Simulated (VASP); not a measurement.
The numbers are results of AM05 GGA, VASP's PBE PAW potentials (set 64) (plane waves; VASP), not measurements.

The input files of a VASP run:

**INCAR**
```
SYSTEM = Cu3Au
PREC = Accurate; ENCUT = 520; LREAL = .False.
LASPH = .True.
EDIFF = 1E-7; NELM = 100; ALGO = Normal
LMAXMIX = 6
ISMEAR = -5
GGA = AM
ISIF = 2
LWAVE = .False.; LCHARG = .True.; LORBIT = 11
NEDOS = 601
LEFG = .True.
```

**KPOINTS**
```
Automatic mesh
0
Gamma
9 9 9
0 0 0
```

File POSCAR:
```
Cu3Au
1
    3.7139286765     0.0000000000     0.0000000000
   -0.0000000000     3.7139286765     0.0000000000
   -0.0000000000    -0.0000000000     3.7139286765
Cu Au
3 1
Direct
  0.0000000000   0.5000000000   0.5000000000
  0.5000000000   0.0000000000   0.5000000000
  0.5000000000   0.5000000000   0.0000000000
  0.0000000000   0.0000000000   0.0000000000
```

POTCAR, in this order: Cu Au (PBE.64 set). Program: vasp_std.

The run wrote:

### OUTCAR
```
 ion  position               nearest neighbor table
   1  0.000  0.500  0.500-   2 2.63   3 2.63   4 2.63   3 2.63   4 2.63   2 2.63   4 2.63   4 2.63
                             2 2.63   3 2.63   3 2.63   2 2.63
   2  0.500  0.000  0.500-   1 2.63   3 2.63   4 2.63   3 2.63   4 2.63   1 2.63   3 2.63   3 2.63
                             1 2.63   4 2.63   4 2.63   1 2.63
   3  0.500  0.500  0.000-   1 2.63   2 2.63   4 2.63   1 2.63   2 2.63   2 2.63   4 2.63   2 2.63
                             1 2.63   4 2.63   1 2.63   4 2.63
   4  0.000  0.000  0.000-   1 2.63   2 2.63   3 2.63   1 2.63   2 2.63   1 2.63   3 2.63   1 2.63
                             2 2.63   3 2.63   2 2.63   3 2.63
  LATTYP: Found a simple cubic cell.
 ALAT       =     3.7139286765
 Subroutine PRICEL returns:
 Original cell was already a primitive cell.
 Subroutine GETGRP returns: Found 48 space group operations
The static configuration has the point symmetry O_h .
The dynamic configuration has the point symmetry O_h .
 Subroutine INISYM returns: Found 48 space group operations
 Subroutine IBZKPT returns following result:
 Found     35 irreducible k-points:

 Following reciprocal coordinates:
            Coordinates               Weight
  0.000000  0.000000  0.000000      1.000000
  0.111111  0.000000  0.000000      6.000000
  0.222222  0.000000  0.000000      6.000000
  0.333333  0.000000  0.000000      6.000000
  0.444444  0.000000  0.000000      6.000000
  0.111111  0.111111  0.000000     12.000000
  0.222222  0.111111  0.000000     24.000000
  0.333333  0.111111  0.000000     24.000000
  0.444444  0.111111  0.000000     24.000000
  0.222222  0.222222  0.000000     12.000000
  0.333333  0.222222  0.000000     24.000000
  0.444444  0.222222  0.000000     24.000000
  0.333333  0.333333  0.000000     12.000000
  0.444444  0.333333  0.000000     24.000000
  0.444444  0.444444  0.000000     12.000000
  0.111111  0.111111  0.111111      8.000000
  0.222222  0.111111  0.111111     24.000000
  0.333333  0.111111  0.111111     24.000000
...
```

### OSZICAR
```
       N       E                     dE             d eps       ncg     rms          rms(c)
DAV:   1     0.357491011550E+03    0.35749E+03   -0.20739E+04  1892   0.277E+03
DAV:   2     0.157726768201E+02   -0.34172E+03   -0.33270E+03  1824   0.450E+02
DAV:   3    -0.179848391687E+02   -0.33758E+02   -0.32583E+02  2158   0.182E+02
DAV:   4    -0.190508243358E+02   -0.10660E+01   -0.10563E+01  2548   0.360E+01
DAV:   5    -0.190655090234E+02   -0.14685E-01   -0.14656E-01  2674   0.344E+00    0.170E+01
DAV:   6    -0.173033398747E+02    0.17622E+01   -0.30705E+01  2066   0.128E+02    0.776E+00
DAV:   7    -0.160405926592E+02    0.12627E+01   -0.78684E+00  2222   0.936E+01    0.515E+00
DAV:   8    -0.160343099146E+02    0.62827E-02   -0.56409E-01  2620   0.903E+00    0.345E+00
DAV:   9    -0.160394599092E+02   -0.51500E-02   -0.42107E-01  2796   0.159E+01    0.235E+00
DAV:  10    -0.159993611514E+02    0.40099E-01   -0.20220E-01  2930   0.125E+01    0.145E-01
DAV:  11    -0.160007532659E+02   -0.13921E-02   -0.18335E-02  2390   0.144E+00    0.249E-01
DAV:  12    -0.160004592671E+02    0.29400E-03   -0.41737E-04  2792   0.261E-01    0.101E-01
DAV:  13    -0.160003239073E+02    0.13536E-03   -0.23669E-04  2740   0.173E-01    0.189E-02
DAV:  14    -0.160003179775E+02    0.59298E-05   -0.19749E-05  2420   0.472E-02    0.120E-02
DAV:  15    -0.160003151165E+02    0.28610E-05   -0.62413E-07  1872   0.101E-02    0.437E-03
DAV:  16    -0.160003167907E+02   -0.16742E-05   -0.15766E-07  1092   0.116E-02    0.261E-03
DAV:  17    -0.160003167540E+02    0.36662E-07   -0.39548E-08  1010   0.179E-03
   1 F= -.16000317E+02 E0= -.16000317E+02  d E =0.000000E+00
```

### OUTCAR
```
------------------------ aborting loop because EDIFF is reached ----------------------------------------
  FORCE on cell =-STRESS in cart. coord.  units (eV):
  Direction    XX          YY          ZZ          XY          YZ          ZX
  --------------------------------------------------------------------------------------
  Total       -0.1481557     -0.1481557     -0.1481557     -0.0000000      0.0000000      0.0000000
  in kB       -4.6337034     -4.6337034     -4.6337034     -0.0000000      0.0000000      0.0000000
  external PRESSURE =      -4.6337034 kB  Pullay stress =       0.0000000 kB
  volume of cell :       51.23
      direct lattice vectors                 reciprocal lattice vectors
     3.713928677  0.000000000  0.000000000     0.269256652  0.000000000  0.000000000
     0.000000000  3.713928677  0.000000000     0.000000000  0.269256652  0.000000000
     0.000000000  0.000000000  3.713928677     0.000000000  0.000000000  0.269256652
  FREE ENERGIE OF THE ION-ELECTRON SYSTEM (eV)
  ---------------------------------------------------
  free  energy   TOTEN  =       -16.0003167540 eV

  energy  without entropy=      -16.0003167540  energy(sigma->0) =      -16.00031675

 total charge

# of ion       s       p       d       tot
------------------------------------------
    1        0.423   0.368   9.195   9.987
    2        0.423   0.368   9.195   9.987
    3        0.423   0.368   9.195   9.987
    4        0.651   0.506   8.657   9.813
--------------------------------------------------
tot          1.919   1.612  36.243  39.773

 Electric field gradients after diagonalization (V/A^2)
 (convention: |V_zz| > |V_xx| > |V_yy|)
----------------------------------------------------------------------
 ion       V_xx      V_yy      V_zz     asymmetry (V_yy - V_xx)/ V_zz
----------------------------------------------------------------------
   1     -10.158   -10.158    20.316       0.000
   2     -10.158   -10.158    20.316       0.000
   3     -10.158   -10.158    20.316       0.000
   4      -0.000     0.000    -0.000      -1.276
```
(Selected blocks of OUTCAR.)

For a metal the tetrahedron method with Blöchl corrections gives inexact stress and forces.

The compound is Cu3Au in the L1_2 structure. It was relaxed first.
